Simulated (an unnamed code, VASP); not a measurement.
# Cross-check of Zr4WSe2 (WSe2 on Zr) between VASP and the unnamed code

One calculation is typed for both programs; each brings its own data sets and cutoff. How far apart do they land? The structure shown is the end of the VASP relaxation below.

Method: plane waves, with VASP 6.6.1 beside it; single point at PBE with D3(BJ), in the unnamed code.

## (1) Starting point

The cell holds 7 atoms: 4 Zr, 1 W and 2 Se. Cell: a = 3.284 Å, b = 3.284 Å, c = 30.693 Å, α = 90.0°, β = 90.0°, γ = 120.0°. It derives from WSe2. As first built, before any earlier steps moved the atoms: WSe2 on 4 layers of Zr, the metal strained to the sheet. Vacuum lies along c.

Structure file:

```xyz
7
Lattice="3.2844 0.0000 0.0000 -1.6422 2.8444 0.0000 0.0000 0.0000 30.6932" Properties=species:S:1:pos:R:3
Zr    0.0000    0.0000    8.0000
Zr    0.0000    1.8962   10.5390
Zr    0.0000    0.0000   13.0734
Zr    0.0000    1.8962   15.5155
W     0.0000    1.8962   19.2726
Se    1.6422    0.9481   17.4758
Se    1.6422    0.9481   20.9464
```

## (2) VASP: relaxation, PBE with D3(BJ)

This run makes the geometry at which the two programs are then compared.

Lines of VASP's logs that name or quote its potential files are left out.

The input, INCAR:

```
SYSTEM = Zr4WSe2
PREC = Normal
ENCUT = 330
EDIFF = 1E-05
NELM = 120
ISMEAR = 1
SIGMA = 0.1
LREAL = Auto
ALGO = Fast
GGA = PE
IVDW = 12
NBANDS = 45
LASPH = .TRUE.
LORBIT = 11
LWAVE = .FALSE.
LCHARG = .FALSE.
KPAR = 4
IBRION = 2
NSW = 50
ISIF = 2
EDIFFG = -0.03
POTIM = 0.5
MAXMIX = 40
IDIPOL = 3
LDIPOL = .TRUE.
DIPOL = 0.5 0.5 0.497
```

The input, POSCAR:

```
Zr4WSe2
1.0
    3.2843802900      0.0000000000      0.0000000000
   -1.6421901450      2.8443567670      0.0000000000
    0.0000000000      0.0000000000     30.6932083400
Zr W Se
4 1 2
Selective dynamics
Direct
    0.0000000000      0.0000000000      0.2606439810  F F F
    0.3333333330      0.6666666670      0.3433670810  F F F
    0.0000000000      0.0000000000      0.4275123030  T T T
    0.3333333330      0.6666666670      0.5050444830  T T T
    0.3333333330      0.6666666670      0.6480092740  T T T
    0.6666666670      0.3333333330      0.5930118260  T T T
    0.6666666670      0.3333333330      0.7030067220  T T T
```

The input, KPOINTS:

```
Automatic mesh
0
Gamma
9 9 1
0 0 0
```

Potentials, in the order of the species: Zr_sv, W_sv and Se (PBE family, release 64).

Started as:

```
$ mpirun -np 4 vasp_std
```

Numbers of over 12 decimals in the logs are rounded to 6 here.

The log of the run:

```text
[banner, memory and clock lines left out]
running    4 mpi-ranks, on    1 nodes
 distrk:  each k-point on    1 cores,    4 groups
 distr:  one band on    1 cores,    1 groups

 POSCAR found type information on POSCAR ZrW Se
 POSCAR found :  3 types and       7 ions
|                                                                             |
|               ----> ADVICE to this user running VASP <----                  |
|                                                                             |
|     You have a (more or less) 'small supercell' and for smaller cells       |
|     it is recommended to use the reciprocal-space projection scheme!        |
|     The real-space optimization is not efficient for small cells and it     |
|     is also less accurate ...                                               |
|     Therefore, set LREAL=.FALSE. in the INCAR file.                         |
|                                                                             |

 LDA part: xc-table for (Slater+PW92), standard interpolation
 POSCAR, INCAR and KPOINTS ok, starting setup
 FFT: planning ... GRIDC
 FFT: planning ... GRID_SOFT
 FFT: planning ... GRID
 WAVECAR not read
 entering main loop
       N       E                     dE             d eps       ncg     rms          rms(c)
DAV:   1     0.543937256572E+03    0.54394E+03   -0.33359E+04  1408   0.108E+03
DAV:   2    -0.641448921460E+00   -0.54458E+03   -0.53320E+03  1261   0.352E+02
DAV:   3    -0.515952732436E+02   -0.50954E+02   -0.50000E+02  1712   0.757E+01
DAV:   4    -0.579259124275E+02   -0.63306E+01   -0.62977E+01  1816   0.244E+01
DAV:   5    -0.586236947066E+02   -0.69778E+00   -0.69710E+00  1656   0.585E+00    0.287E+01
RMM:   6    -0.701044987155E+02   -0.11481E+02   -0.49376E+01  1366   0.165E+01    0.149E+01
RMM:   7    -0.112337487589E+03   -0.42233E+02   -0.57751E+01  1336   0.161E+01    0.232E+01
RMM:   8    -0.114882120778E+03   -0.25446E+01   -0.58301E+01  1409   0.162E+01    0.181E+01
RMM:   9    -0.776039058141E+02    0.37278E+02   -0.10507E+01  1426   0.113E+01    0.119E+01
RMM:  10    -0.656494721939E+02    0.11954E+02   -0.58650E+00  1356   0.726E+00    0.795E+00
RMM:  11    -0.616353970823E+02    0.40141E+01   -0.10384E+01  1423   0.536E+00    0.677E+00
RMM:  12    -0.562696054571E+02    0.53658E+01   -0.49712E+00  1448   0.379E+00    0.457E+00
RMM:  13    -0.558791765762E+02    0.39043E+00   -0.12608E+00  1483   0.197E+00    0.468E+00
RMM:  14    -0.541678117664E+02    0.17114E+01   -0.15326E+00  1467   0.210E+00    0.301E+00
[...]
RMM:  26    -0.540372498404E+02    0.82675E-04   -0.10309E-03  1444   0.557E-02    0.299E-02
RMM:  27    -0.540373313552E+02   -0.81515E-04   -0.61991E-04  1360   0.438E-02    0.182E-02
RMM:  28    -0.540373887989E+02   -0.57444E-04   -0.44067E-04  1329   0.395E-02    0.125E-02
RMM:  29    -0.540374030003E+02   -0.14201E-04   -0.20575E-04  1020   0.246E-02    0.786E-03
RMM:  30    -0.540374249477E+02   -0.21947E-04   -0.14170E-04   810   0.182E-02    0.788E-03
RMM:  31    -0.540374509421E+02   -0.25994E-04   -0.98004E-05   897   0.169E-02    0.875E-03
RMM:  32    -0.540374639356E+02   -0.12994E-04   -0.66601E-05   722   0.141E-02    0.947E-03
RMM:  33    -0.540374680369E+02   -0.41013E-05   -0.45408E-05   700   0.120E-02
   1 F= -.57100247E+02 E0= -.57099064E+02  d E =-.571002E+02
[... from here on, the cycles between the ionic steps are left out ...]
  28 F= -.57487383E+02 E0= -.57487243E+02  d E =-.180206E-01
[...]
WARNING in EDDRMM: call to ZHEGV failed, returncode =   6  3     30
  29 F= -.57507682E+02 E0= -.57508006E+02  d E =-.383195E-01
  30 F= -.57507874E+02 E0= -.57508185E+02  d E =-.385118E-01
  31 F= -.57507839E+02 E0= -.57508152E+02  d E =-.384760E-01
  32 F= -.57508948E+02 E0= -.57509333E+02  d E =-.110924E-02
  33 F= -.57509341E+02 E0= -.57509797E+02  d E =-.150193E-02
  34 F= -.57509924E+02 E0= -.57510443E+02  d E =-.583899E-03
  35 F= -.57509931E+02 E0= -.57510457E+02  d E =-.590362E-03
 curvature:  -1.03 expect dE=-0.213E-03 dE for cont linesearch -0.699E-06
 trial: gam= 0.40960 g(F)=  0.208E-03 g(S)=  0.000E+00 ort =-0.315E-04 (trialstep = 0.123E+01)
 search vector abs. value=  0.427E-03
 bond charge predicted
       N       E                     dE             d eps       ncg     rms          rms(c)
DAV:   1    -0.542934597905E+02   -0.37504E-03   -0.12248E-01  1127   0.249E+00    0.829E-02
RMM:   2    -0.542941704204E+02   -0.71063E-03   -0.57104E-03  1229   0.411E-01    0.111E-01
RMM:   3    -0.542941581712E+02    0.12249E-04   -0.82008E-04  1306   0.127E-01    0.763E-02
RMM:   4    -0.542940839063E+02    0.74265E-04   -0.19208E-04  1262   0.517E-02    0.487E-02
RMM:   5    -0.542940419117E+02    0.41995E-04   -0.38411E-04  1225   0.470E-02    0.127E-02
RMM:   6    -0.542940514235E+02   -0.95118E-05   -0.54436E-05   923   0.207E-02
  36 F= -.57510092E+02 E0= -.57510652E+02  d E =-.161214E-03
 trial-energy change:   -0.000161  1 .order   -0.000144   -0.000240   -0.000048
 step:   1.5428(harm=  1.5428)  dis= 0.00359  next Energy=   -57.510081 (dE=-0.150E-03)
 reached required accuracy - stopping structural energy minimisation
```

Parts of OUTCAR (step 2):

```text
ion  position               nearest neighbor table
   1  0.000  0.000  0.261-   2 3.17   2 3.17   2 3.17
   2  0.333  0.667  0.343-   1 3.17   1 3.17   1 3.17   3 3.20   3 3.20   3 3.20
   3  0.000  0.000  0.428-   4 3.04   4 3.04   4 3.04   2 3.20   2 3.20   2 3.20
   4  0.333  0.667  0.505-   3 3.04   3 3.04   3 3.04   6 3.30   6 3.30   6 3.30
   5  0.333  0.667  0.648-   7 2.54   6 2.54   7 2.54   6 2.54   7 2.54   6 2.54
   6  0.667  0.333  0.593-   5 2.54   5 2.54   5 2.54   4 3.30   4 3.30   4 3.30
   7  0.667  0.333  0.703-   5 2.54   5 2.54   5 2.54

  LATTYP: Found a hexagonal cell.
 ALAT       =     3.2843802900
 C/A-ratio  =     9.3452053751

 Subroutine GETGRP returns: Found  6 space group operations
 (whereof  6 operations were pure point group operations)

The static configuration has the point symmetry C_3v.

 Found     12 irreducible k-points:

   k-points           NKPTS =     12   k-points in BZ     NKDIM =     12   number of bands    NBANDS=     45

   dimension x,y,z NGX =    16 NGY =   16 NGZ =  140
   dimension x,y,z NGXF=    32 NGYF=   32 NGZF=  280

   ENCUT  =  330.0 eV  24.25 Ry    4.92 a.u.   4.86  4.86 45.46*2*pi/ulx,y,z

   NELECT =      74.0000    total number of electrons

 k-points in reciprocal lattice and weights: Automatic mesh
   0.00000000  0.00000000  0.00000000       0.012
   0.11111111 -0.00000000  0.00000000       0.074
   0.22222222  0.00000000  0.00000000       0.074
   0.33333333  0.00000000  0.00000000       0.074
   0.44444444  0.00000000  0.00000000       0.074
   0.11111111  0.11111111  0.00000000       0.074
   0.22222222  0.11111111  0.00000000       0.148
   0.33333333  0.11111111  0.00000000       0.148
   0.44444444  0.11111111  0.00000000       0.074
   0.22222222  0.22222222  0.00000000       0.074
   0.33333333  0.22222222  0.00000000       0.148
   0.33333333  0.33333333  0.00000000       0.025

 Edisp (eV)   -3.21684

 dipolmoment           0.000000      0.000000     -0.013698 electrons x Angstroem

 average (electrostatic) potential at core
       1 -81.3802       2 -80.9604       3 -80.8578       4 -81.0668       5 -70.5376
       6 -57.4271       7 -56.8482

 E-fermi :   2.6463

 k-point     1 :       0.0000    0.0000    0.0000
  band No.  band energies     occupation
    ...
     32       0.2224      2.00000
     33       1.2836      2.00000
     34       2.4717      2.03316
     35       2.4717      2.03316
     36       2.6006      1.69110
     37       3.1578     -0.00000
     38       3.3228     -0.00000
     39       3.3228     -0.00000
     40       3.4136     -0.00000
     41       3.4137     -0.00000
    ...

 k-point     2 :       0.1111   -0.0000    0.0000
  band No.  band energies     occupation
    ...
     32       0.4362      2.00000
     33       1.0811      2.00000
     34       2.3919      2.00190
     35       2.4799      2.04030
     36       2.5921      1.78470
     37       2.8722     -0.00635
     38       2.9729     -0.00004
     39       3.0360     -0.00000
     40       3.2973     -0.00000
     41       3.5212     -0.00000
    ...

 k-point     3 :       0.2222    0.0000    0.0000
  band No.  band energies     occupation
    ...
     33       0.7605      2.00000
     34       1.7919      2.00000
     35       2.0686      2.00000
     36       2.1650      2.00000
     37       2.5642      1.99036
     38       2.7494     -0.05612
     39       2.9700     -0.00005
     40       3.1109     -0.00000
     41       3.4993     -0.00000
     42       3.5926     -0.00000
    ...

 Edisp (eV)   -3.21604

  Total      -2.96331    -2.96331    -1.90003    -0.00000     0.00000    -0.00000
  in kB     -16.55797   -16.55797   -10.61673    -0.00000     0.00000    -0.00000
  external pressure =      -14.58 kB  Pullay stress =        0.00 kB

  energy-cutoff  :      330.00
  volume of cell :      286.73
      direct lattice vectors                 reciprocal lattice vectors
     3.284380290  0.000000000  0.000000000     0.304471441  0.175786668  0.000000000
    -1.642190145  2.844356767  0.000000000     0.000000000  0.351573337  0.000000000
     0.000000000  0.000000000 30.693208340     0.000000000  0.000000000  0.032580498

 POSITION                                       TOTAL-FORCE (eV/Angst)
 -----------------------------------------------------------------------------------
      0.00000      0.00000      8.00000         0.000000     -0.000000      0.595511
     -0.00000      1.89624     10.53904         0.000000     -0.000000     -0.609538
      0.00000      0.00000     13.07336         0.000000     -0.000000     -0.007310
     -0.00000      1.89624     15.51548        -0.000000      0.000000      0.009863
     -0.00000      1.89624     19.27263        -0.000000      0.000000      0.014885
      1.64219      0.94812     17.47577         0.000000      0.000000     -0.003168
      1.64219      0.94812     20.94644         0.000000      0.000000     -0.000242
 -----------------------------------------------------------------------------------
    total drift:                                0.000009     -0.000006     -0.012570

  FREE ENERGIE OF THE ION-ELECTRON SYSTEM (eV)
  ---------------------------------------------------
  free  energy   TOTEN  =       -57.5100920808 eV

  energy  without entropy=      -57.5117715767  energy(sigma->0) =      -57.51065191

 reached required accuracy - stopping structural energy minimisation

 vacuum level on the upper side and lower side of the slab         6.522         6.735

 total charge
# of ion       s       p       d       tot
------------------------------------------
    1        2.231   5.928   1.589   9.748
    2        2.227   5.958   1.608   9.793
    3        2.231   5.960   1.634   9.825
    4        2.201   5.973   1.703   9.877
    5        2.294   6.246   3.402  11.942
    6        1.438   2.428   0.111   3.978
    7        1.474   2.339   0.074   3.887
--------------------------------------------------
tot         14.095  34.832  10.123  59.050

[... 3 further parts left out ...]
```

CONTCAR:

```
Zr4WSe2
   1.00000000000000
     3.2843802900000001    0.0000000000000000    0.0000000000000000
    -1.6421901450000000    2.8443567669999998    0.0000000000000000
     0.0000000000000000    0.0000000000000000   30.6932083400000018
  Zr              W               Se
     4     1     2
Selective dynamics
Direct
     0.0000000000000000    0.0000000000000000    0.2606439810000012   F   F   F
     0.3333333329999988    0.6666666670000012    0.3433670809999967   F   F   F
     0.0000000000000000    0.0000000000000000    0.4259365248663269   T   T   T
     0.3333333329999988    0.6666666670000012    0.5055021746920872   T   T   T
     0.3333333329999988    0.6666666670000012    0.6279120035915560   T   T   T
     0.6666666670000012    0.3333333329999988    0.5693691654718425   T   T   T
     0.6666666670000012    0.3333333329999988    0.6824455813311224   T   T   T
```

(Part 1 of 2 ends here.)

[Lines on the potential files, build, host, timing and source positions are cut from VASP's logs without a mark.]

[Logs are printed without paths, hosts, clocks, repeated set-up lines and the standing remarks that a program may print on its own settings, such as how far it seeks lower states.]

[Hosts, paths, dates, database ids (printed as entryN), source tags and the programs' standing remarks are cut or masked in the printed files.]
